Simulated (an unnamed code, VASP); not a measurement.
**Cross-check of TiC between VASP and the unnamed code**

Wanted: the spread between two codes on one cell, functional and k mesh. The cell is generated by rule, not measured, and may not be a known phase. The cell is taken from a series of runs on this material, whose earlier steps may have relaxed or scaled it; both programs get it as it stands.

Method: plane waves, with VASP 6.6.1 beside it; single point at PBEsol, in the unnamed code.

The structure was built from a prototype and need not be the compound's stable phase.

## 1. Starting point

The structure is monoclinic, space group P2_1/m (No. 11). Conventional cell: a = 2.682 Å, b = 5.364 Å, c = 2.682 Å, α = 90.00°, β = 90.00°, γ = 90.00°. Ti has 8 C at 2.29 to 2.35 Å nearest. C has 8 Ti at 2.29 to 2.35 Å nearest. Farther neighbours are not listed.

## 2. VASP: single point, PBEsol

A single point gives forces, pressure and levels at one fixed geometry, so differences don't come from the geometry; what else differs is listed under the comparison.

Lines of VASP's logs that name or quote its potential files are left out.

INCAR reads:

```
SYSTEM = TiC
PREC = Accurate
ENCUT = 600
EDIFF = 1E-06
NELM = 120
ISMEAR = 1
SIGMA = 0.15
LREAL = .FALSE.
ALGO = Normal
GGA = PS
NBANDS = 22
LASPH = .TRUE.
LORBIT = 11
LWAVE = .FALSE.
LCHARG = .FALSE.
ISIF = 2
GGA_COMPAT = .FALSE.
KPAR = 2
```

POSCAR reads:

```
TiC
1.0
    2.6818219351      0.0000000000      0.0000000000
    0.0000000000      2.6818219351      0.0000000000
    0.0000000000      0.0000000000      5.3636438702
Ti C
2 2
Direct
    0.0054457370      0.0138855369      0.0000000000
    0.9945542630      0.9861144631      0.5000000000
    0.5000000000      0.5000000000      0.2500000000
    0.5000000000      0.5000000000      0.7500000000
```

KPOINTS reads:

```
Automatic mesh
0
Gamma
14 14 8
0 0 0
```

The projector-augmented-wave data sets are Ti_sv and C (PBE family, release 64).

Command:

```
$ mpirun -np 2 vasp_std
```

Numbers of over 12 decimals in the logs are rounded to 6 here.

What it wrote:

```text
[banner, memory and clock lines left out]
running    2 mpi-ranks, on    1 nodes
 distrk:  each k-point on    1 cores,    2 groups
 distr:  one band on    1 cores,    1 groups

 POSCAR found type information on POSCAR TiC
 POSCAR found :  2 types and       4 ions
|                                                                             |
|               ----> ADVICE to this user running VASP <----                  |
|                                                                             |
|     You enforced a specific xc type in the INCAR file but a different       |
|     [... a line on the potential file left out ...]
|     I HOPE YOU KNOW WHAT YOU ARE DOING!                                     |
|                                                                             |

 LDA part: xc-table for (Slater+PW92), standard interpolation
 POSCAR, INCAR and KPOINTS ok, starting setup
 FFT: planning ... GRIDC
 FFT: planning ... GRID_SOFT
 FFT: planning ... GRID
 WAVECAR not read
 entering main loop
       N       E                     dE             d eps       ncg     rms          rms(c)
DAV:   1     0.361617913203E+03    0.36162E+03   -0.17304E+04 22024   0.197E+03
DAV:   2     0.443072161828E+00   -0.36117E+03   -0.34793E+03 22662   0.528E+02
DAV:   3    -0.437025489912E+02   -0.44146E+02   -0.40916E+02 39506   0.151E+02
DAV:   4    -0.455232526440E+02   -0.18207E+01   -0.18014E+01 27222   0.301E+01
DAV:   5    -0.456227635965E+02   -0.99511E-01   -0.99488E-01 32974   0.616E+00    0.244E+01
DAV:   6    -0.399456351199E+02    0.56771E+01   -0.11646E+02 27368   0.796E+01    0.160E+01
DAV:   7    -0.350429895319E+02    0.49026E+01   -0.29730E+01 28718   0.418E+01    0.711E+00
DAV:   8    -0.349955820299E+02    0.47408E-01   -0.81510E-01 24418   0.713E+00    0.495E+00
DAV:   9    -0.349908893562E+02    0.46927E-02   -0.54796E-01 27406   0.683E+00    0.148E+00
DAV:  10    -0.349735299230E+02    0.17359E-01   -0.19266E-01 28830   0.393E+00    0.505E-01
DAV:  11    -0.349783686262E+02   -0.48387E-02   -0.63086E-02 29262   0.144E+00    0.608E-01
DAV:  12    -0.349721710700E+02    0.61976E-02   -0.24941E-02 29710   0.780E-01    0.578E-02
DAV:  13    -0.349721434070E+02    0.27663E-04   -0.77216E-04 26444   0.254E-01    0.312E-02
DAV:  14    -0.349721397797E+02    0.36273E-05   -0.59254E-05 31424   0.546E-02    0.805E-03
DAV:  15    -0.349721383349E+02    0.14448E-05   -0.22429E-06 21242   0.957E-03    0.331E-03
DAV:  16    -0.349721382134E+02    0.12147E-06   -0.10086E-06 16764   0.549E-03
   1 F= -.34972138E+02 E0= -.34971336E+02  d E =-.240633E-02
```

OUTCAR, selected parts (step 2):

```text
ion  position               nearest neighbor table
   1  0.005  0.014  0.000-   3 2.29   4 2.29   3 2.31   4 2.31   3 2.34   4 2.34   3 2.35   4 2.35
                             2 2.68   2 2.68
   2  0.995  0.986  0.500-   3 2.29   4 2.29   3 2.31   4 2.31   3 2.34   4 2.34   3 2.35   4 2.35
                             1 2.68   1 2.68
   3  0.500  0.500  0.250-   1 2.29   2 2.29   1 2.31   2 2.31   2 2.34   1 2.34   1 2.35   2 2.35

  LATTYP: Found a simple tetragonal cell.
 ALAT       =     2.6818219351
 C/A-ratio  =     2.0000000000

 Subroutine GETGRP returns: Found  4 space group operations
 (whereof  2 operations were pure point group operations)

The static configuration has the point symmetry C_1h.
 The point group associated with its full space group is C_2h.

 Found    500 irreducible k-points:

   k-points           NKPTS =    500   k-points in BZ     NKDIM =    500   number of bands    NBANDS=     22

   dimension x,y,z NGX =    24 NGY =   24 NGZ =   48
   dimension x,y,z NGXF=    48 NGYF=   48 NGZF=   96

   ENCUT  =  600.0 eV  44.10 Ry    6.64 a.u.   5.36  5.36 10.71*2*pi/ulx,y,z

   NELECT =      32.0000    total number of electrons

 k-points in reciprocal lattice and weights: Automatic mesh
   0.00000000  0.00000000  0.00000000       0.001
   0.07142857  0.00000000  0.00000000       0.001
   0.00000000  0.07142857  0.00000000       0.001
   0.14285714  0.00000000  0.00000000       0.001
   0.00000000  0.14285714  0.00000000       0.001
   0.21428571  0.00000000  0.00000000       0.001
   0.00000000  0.21428571  0.00000000       0.001
   0.28571429  0.00000000  0.00000000       0.001
   0.00000000  0.28571429  0.00000000       0.001
[...]
-0.42857143  0.50000000  0.50000000       0.001
   0.50000000  0.50000000  0.50000000       0.001

 average (electrostatic) potential at core
       1 -69.8859       2 -69.8859       3 -44.0825       4 -44.0825

 E-fermi :  10.3444

 k-point     1 :       0.0000    0.0000    0.0000
  band No.  band energies     occupation
    ...
     12       8.6590      2.00000
     13       8.6709      2.00000
     14       9.3426      2.00000
     15       9.3577      2.00000
     16       9.5794      2.00000
     17      11.8892     -0.00000
     18      11.8970     -0.00000
     19      11.9342     -0.00000
     20      13.7573      0.00000
     21      13.7724      0.00000
    ...

 k-point     2 :       0.0714    0.0000    0.0000
  band No.  band energies     occupation
    ...
     12       8.5407      2.00000
     13       8.7122      2.00000
     14       9.1994      2.00000
     15       9.4305      2.00000
     16       9.6567      2.00000
     17      11.6325     -0.00000
     18      11.6619     -0.00000
     19      11.8599     -0.00000
     20      13.7701      0.00000
     21      13.9170      0.00000
    ...

 k-point     3 :       0.0000    0.0714    0.0000
  band No.  band energies     occupation
    ...
     12       8.5444      2.00000
     13       8.7053      2.00000
     14       9.2130      2.00000
     15       9.4164      2.00000
     16       9.6624      2.00000
     17      11.6296     -0.00000
     18      11.6334     -0.00000
     19      11.8879     -0.00000
     20      13.7837      0.00000
     21      13.9034      0.00000
    ...

  Total        0.1582190      0.0936472     -0.1003450     -0.0170551      0.0000000      0.0000000
  in kB        6.5712699      3.8894278     -4.1676061     -0.7083470      0.0000000      0.0000000
  external PRESSURE =       2.0976972 kB  Pullay stress =       0.0000000 kB

  energy-cutoff  :      600.00
  volume of cell :       38.58
      direct lattice vectors                 reciprocal lattice vectors
     2.681821935  0.000000000  0.000000000     0.372880834  0.000000000  0.000000000
     0.000000000  2.681821935  0.000000000     0.000000000  0.372880834  0.000000000
     0.000000000  0.000000000  5.363643870     0.000000000  0.000000000  0.186440417

 POSITION                                       TOTAL-FORCE (eV/Angst)
 -----------------------------------------------------------------------------------
      0.01460      0.03724      0.00000         0.273159      0.642247     -0.000000
      2.66722      2.64458      2.68182        -0.273159     -0.642247     -0.000000
      1.34091      1.34091      1.34091        -0.000000     -0.000000      0.000000
      1.34091      1.34091      4.02273        -0.000000     -0.000000     -0.000000
 -----------------------------------------------------------------------------------
    total drift:                                0.000000     -0.000000     -0.000000

  FREE ENERGIE OF THE ION-ELECTRON SYSTEM (eV)
  ---------------------------------------------------
  free  energy   TOTEN  =       -34.9721382134 eV

  energy  without entropy=      -34.9697318822  energy(sigma->0) =      -34.97133610

 total charge
# of ion       s       p       d       tot
------------------------------------------
    1        2.208   6.193   2.053  10.454
    2        2.208   6.193   2.053  10.454
    3        0.894   1.407   0.000   2.301
    4        0.894   1.407   0.000   2.301
--------------------------------------------------
tot          6.203  15.201   4.106  25.509

[... 3 further parts left out ...]
```

The PAW data sets were made with PBE, which is usual practice but a small mismatch for other functionals.

## 3. The unnamed code: single point, PBEsol

The unnamed code runs on its default PAW (the set named soft_2) files.

The same cell, functional, mesh and smearing now go to the unnamed code, which takes its cutoff from its data sets.

input.yaml reads:

```yaml
crystal:
  lattice:
    - [2.6818219351, 0.0, 0.0]
    - [0.0, 2.6818219351, 0.0]
    - [0.0, 0.0, 5.3636438702]
  atoms:
    - { symbol: Ti, position: [0.005445737, 0.0138855369, 0.0] }
    - { symbol: Ti, position: [-0.005445737, -0.0138855369, 0.5] }
    - { symbol: C, position: [0.5, 0.5, 0.25] }
    - { symbol: C, position: [0.5, 0.5, 0.75] }
kpoints:
  mp_grid: { grid: [14, 14, 8] }
hamiltonian:
  xc: pbesol
scf:
  occupations: { method: methfessel_paxton, width: 0.15 }
output:
  forces: true
  stress: true
  eigenvalues: true
```

Command:

```
$ dft run input.yaml --threads 4 --pin off --max-ram 7168MiB --backend cpu --events-out ev --progress --plain --runs-dir out
```

What it wrote:

```text
Engine: dft, aarch64-unknown-linux-gnu
Pseudopotentials: kind: paw
Pseudopotential: Ti, paw, valence charge 12, recommended cutoff 420 eV (normal), Ti.paw
Pseudopotential: C, paw, valence charge 4, recommended cutoff 420 eV (normal), C.paw
Functional definition: PBEsol
  exchange = pbesol_x
  correlation = pbesol_c
Crystal: 4 atoms, lattice volume = 38.576 Å³
Basis set: ecut = 420 eV, 757 PW (Γ), exchange–correlation on 36×36×72 points (8 copies of the dense FFT grid, shifted against one another)
Bands: 20, of which v1, the nominal top of the filled ones, is band 16 counted from 1 (15 counted from 0)
Symmetry: 4 space group operations
Space group: P21/m (ITA 11), of the structure as read, at distance tolerance 3.4e-5 Å
k-points: 500 of 1568
Non-local potential: Ti, projectors of the file, l = 0: 3, l = 1: 2, l = 2: 3, l = 3: 1
Non-local potential: C, projectors of the file, l = 0: 2, l = 1: 2, l = 2: 1
PAW form: soft (Blöchl's): semilocal exchange-correlation on the pseudo side does not see the compensation charge
PAW frozen core: Ti, regenerated for the run's functional, and the local potential with it (the file was generated under x = pbe(κ = 0.804, μ = 0.219515), c = pbe(β = 0.066725))
PAW frozen core: C, regenerated for the run's functional, and the local potential with it (the file was generated under x = pbe(κ = 0.804, μ = 0.219515), c = pbe(β = 0.066725))
PAW one-centre angular grid: Ti, 590 points (default); XC on 64 Gauss nodes
PAW one-centre angular grid: C, 110 points (default); XC on 64 Gauss nodes
Initial density: superposition of atomic densities (neutral atoms: chi_scale 0, normalization atom), corrected by the library's trained network
Initial wavefunctions: pseudopotential atomic-orbital guess
Functional: x = pbesol(κ = 0.804, μ = 0.123457), c = pbesol(β = 0.046)
SCF iter   1: F=—  HF=-5440.203295 eV  |F-HF|=—  |Δ(HF+E_count)|=         —  Δρ=1.37e-2  dr2=8.93e-2  ethr=1.77e-3  ⟨swp⟩=4.3  Hψ=38335  notcnv=0
preconditioner: auto → Kerker (q_TF=auto, 2.645 Å⁻¹)  [metal: Δε(μ)=0.002 eV  Ē_g=6.079 eV  σ=0.150 eV  W_gap=0.01  n_scr=16 (ndim 8)  ℏωp=23.9 eV  f_vac=0.000  D(μ)=5.66/eV (n_scr^D=76)]
SCF iter   2: F=—  HF=-5440.190871 eV  |F-HF|=—  |Δ(HF+E_count)|=   1.24e-2  S|Δr|=    0.00e0  Δρ=5.89e-3  dr2=1.46e-2  ethr=2.79e-4  ⟨swp⟩=1.0  Hψ=14000  notcnv=0
SCF iter   3: F=—  HF=-5440.188668 eV  |F-HF|=—  |Δ(HF+E_count)|=   2.20e-3  S|Δr|=    0.00e0  Δρ=1.05e-3  dr2=1.74e-4  ethr=4.56e-5  ⟨swp⟩=2.0  Hψ=12816  notcnv=0
SCF iter   4: F=—  HF=-5440.188704 eV  |F-HF|=—  |Δ(HF+E_count)|=   3.55e-5  S|Δr|=    0.00e0  Δρ=1.73e-4  dr2=6.45e-6  ethr=5.44e-7  ⟨swp⟩=1.7  Hψ=11319  notcnv=0
SCF iter   5: F=—  HF=-5440.188775 eV  |F-HF|=—  |Δ(HF+E_count)|=   7.08e-5  S|Δr|=    0.00e0  Δρ=4.39e-5  dr2=4.70e-7  ethr=2.02e-8  ⟨swp⟩=3.0  Hψ=18419  notcnv=0
SCF iter   6: F=-5440.188775 eV  HF=-5440.188775 eV  |F-HF|=1.15e-8  |Δ(HF+E_count)|=   1.86e-8  S|Δr|=    0.00e0  Δρ=7.11e-6  dr2=2.01e-8  ethr=3.13e-10  ⟨swp⟩=4.5  Hψ=33288  notcnv=0
SCF 1 converged in 6 iterations: F = -5440.188775 eV  dr2 = 2.01e-8
  greatest PAW one-centre occupation: 0.999 electrons in one spin orbital (limit 2), on the Ti atom at site 1 (counted from 0), in its partial waves of l = 0
SCF converged after 6 iterations
Stability not checked: this state was not tested for a lower state beside it, because cold or Methfessel-Paxton smearing, or corrected tetrahedra, fill the levels in a way that the test cannot read (fill_not_monotonic; see scf.lower_state_search)
Free energy (F): -5440.188775 eV
Harris-Foulkes:  -5440.188775 eV  (|F-HF|=1.15e-8)
Internal energy: -5440.186450 eV  (E = F + TS)
E sigma→0 (E₀):  -5440.188194 eV
Entropy (-TS):   -0.002324 eV (-0.581 meV/atom)
Fermi energy:    15.910204 eV
Step filling:    the computed levels leave a gap of 0.0005 eV = 0.0 smearing widths at the electron count; against every level under it full and every level over it empty, smearing changes F+E_penalty+E_count by -0.292 meV and its σ→0 estimate by +0.289 meV
--- Per-component energies (eV) ---
  E_band       = -180.017964
  E_kinetic    = 724.402178
  E_local      = -1461.687932  (includes V_loc(G=0)·N_el)
  E_nonlocal   = 71.371402
  E_hartree    = 602.298536
  E_xc         = -291.866126
  E_vxc        = -365.842618  (∫ρ·V_xc dr)
  E_paw        = -2234.277495  (= ΣΔE_a)
  E_vpaw       = -352.859074  (= ΣTr[D̂ρ^β])
  E_aug_tail   = 0.000161  (compensation charges beyond the density's cutoff)
  E_ewald      = -2850.748144
  E_core_change = 0.320970  (= ΣΔE_core)
  E_smearing   = -0.002324  (= −TS)
  E_closure    = 0.000000  (closes the sum)
  Σ components = -5440.188775   (vs F -5440.188775, Δ=0.00e0)
--- Forces (eV/Å), atoms counted from 1 ---
  atom   1  Ti     0.27346710     0.64294608     0.00000000
  atom   2  Ti    -0.27346710    -0.64294608     0.00000000
  atom   3  C      0.00000000     0.00000000     0.00000000
  atom   4  C      0.00000000     0.00000000     0.00000000
  max |Σ_I F_I| component: 7.89e-31 eV/Å
--- Stress (GPa, compression-positive) ---
        0.433377      -0.069004       0.000000
       -0.069004       0.163893       0.000000
        0.000000       0.000000      -0.637395
  P = ⅓ Tr σ = -0.0134 GPa (-0.134 kbar)
--- Band table (eV; the first three rows and the last of 500) ---
  k-point 0: bands = [... 12 lower, 14.2350, 14.9052, 14.9203, 15.1438, 17.4514, 17.4592, 17.4963, 19.3366]
  k-point 1: bands = [... 12 lower, 14.2541, 14.9678, 14.9857, 15.1025, 17.2442, 17.2868, 17.4298, 19.3665]
  k-point 2: bands = [... 12 lower, 14.3393, 14.9878, 15.1518, 15.1751, 16.7965, 16.8371, 17.4628, 19.3915]
  k-point 499: bands = [... 12 lower, 11.2962, 11.2962, 14.4218, 14.4218, 17.4050, 17.4050, 19.8326, 19.8326]
```

The job ended after 4.6 s (4 threads of Arm Neoverse V1, shared host; peak memory 0.58 GiB).

The run ends at a pressure of -0.01 GPa, with forces up to 0.70 eV/Å.

## 4. Comparison

Known differences besides the PAW data sets themselves: the cutoff is 420 eV in the unnamed code and 600 eV in VASP; the unnamed code makes its cores anew for this functional, VASP keeps those of its PBE data sets. Total energies have different zeros and are not compared.

Compared:

```
      quantity  unnamed  VASP  difference
pressure (GPa)   -0.01  0.21       -0.22
```

Forces (eV/Å; atoms numbered as in POSCAR):

```
atom        unnamed x, y, z           VASP x, y, z
 Ti1    0.273, 0.643, 0.000    0.273, 0.642, 0.000
 Ti2  -0.273, -0.643, 0.000  -0.273, -0.642, 0.000
  C3    0.000, 0.000, 0.000    0.000, 0.000, 0.000
  C4    0.000, 0.000, 0.000    0.000, 0.000, 0.000
```

The forces differ by 0.3 meV/Å r.m.s., which is 0.1 % of the r.m.s. force of 0.28 eV/Å (both taken over all components).

## 5. VASP: single point, PBEsol

With cell and atoms fixed, the geometry can't cause a difference; cores, projectors, grids and the points listed under the comparison can.

INCAR is that of step 2.

Edit POSCAR of step 2 so:

```diff
@@ -8,4 +8,4 @@
 Direct
-    0.0054457370      0.0138855369      0.0000000000
-    0.9945542630      0.9861144631      0.5000000000
+    0.0108914739      0.0277710738      0.0000000000
+    0.9891085261      0.9722289262      0.5000000000
     0.5000000000      0.5000000000      0.2500000000
```

KPOINTS is that of step 2.

Command:

```
$ mpirun -np 2 vasp_std
```

What it wrote:

```text
[banner, memory and clock lines left out]
running    2 mpi-ranks, on    1 nodes
[...]
[... a notice as in an earlier step ...]

 LDA part: xc-table for (Slater+PW92), standard interpolation
 POSCAR, INCAR and KPOINTS ok, starting setup
[...]
entering main loop
       N       E                     dE             d eps       ncg     rms          rms(c)
DAV:   1     0.359690774919E+03    0.35969E+03   -0.17068E+04 22024   0.197E+03
DAV:   2     0.613266936805E+00   -0.35908E+03   -0.34570E+03 22544   0.529E+02
DAV:   3    -0.437508499265E+02   -0.44364E+02   -0.41121E+02 39588   0.151E+02
DAV:   4    -0.455574149132E+02   -0.18066E+01   -0.17897E+01 27352   0.303E+01
[...]
DAV:  14    -0.350475785902E+02    0.24259E-05   -0.49004E-05 30546   0.500E-02    0.821E-03
DAV:  15    -0.350475769937E+02    0.15965E-05   -0.30860E-06 23322   0.104E-02    0.253E-03
DAV:  16    -0.350475769342E+02    0.59503E-07   -0.32317E-07 14902   0.425E-03
   1 F= -.35047577E+02 E0= -.35047396E+02  d E =-.542128E-03
```

From OUTCAR (step 5):

```text
  Total        0.5207452      0.0290261     -0.3215282     -0.0472106      0.0000000      0.0000000
  in kB       21.6279840      1.2055325    -13.3539520     -1.9607883      0.0000000      0.0000000
  external PRESSURE =       3.1598548 kB  Pullay stress =       0.0000000 kB

 POSITION                                       TOTAL-FORCE (eV/Angst)
 -----------------------------------------------------------------------------------
      0.02921      0.07448      0.00000         0.497021      1.036480      0.000000
      2.65261      2.60734      2.68182        -0.497021     -1.036480      0.000000
      1.34091      1.34091      1.34091         0.000000      0.000000     -0.000000
      1.34091      1.34091      4.02273         0.000000      0.000000      0.000000
 -----------------------------------------------------------------------------------
    total drift:                                0.000000      0.000000      0.000000

  FREE ENERGIE OF THE ION-ELECTRON SYSTEM (eV)
  ---------------------------------------------------
  free  energy   TOTEN  =       -35.0475769342 eV

  energy  without entropy=      -35.0470348064  energy(sigma->0) =      -35.04739622

[... 2 parts as in an earlier step ...]

[... 1 further part left out ...]
[key lines of the parts left out:]
E-fermi :  10.3623
```

The run ends at a pressure of 0.32 GPa, with forces up to 1.1 eV/Å.

[end of part 1 of 2]

[Lines on the potential files, build, host, timing and source positions are cut from VASP's logs without a mark.]

[Logs are printed without paths, hosts, clocks, repeated set-up lines and the standing remarks that a program may print on its own settings, such as how far it seeks lower states.]

[Hosts, paths, dates, database ids (printed as entryN), source tags and the programs' standing remarks are cut or masked in the printed files.]
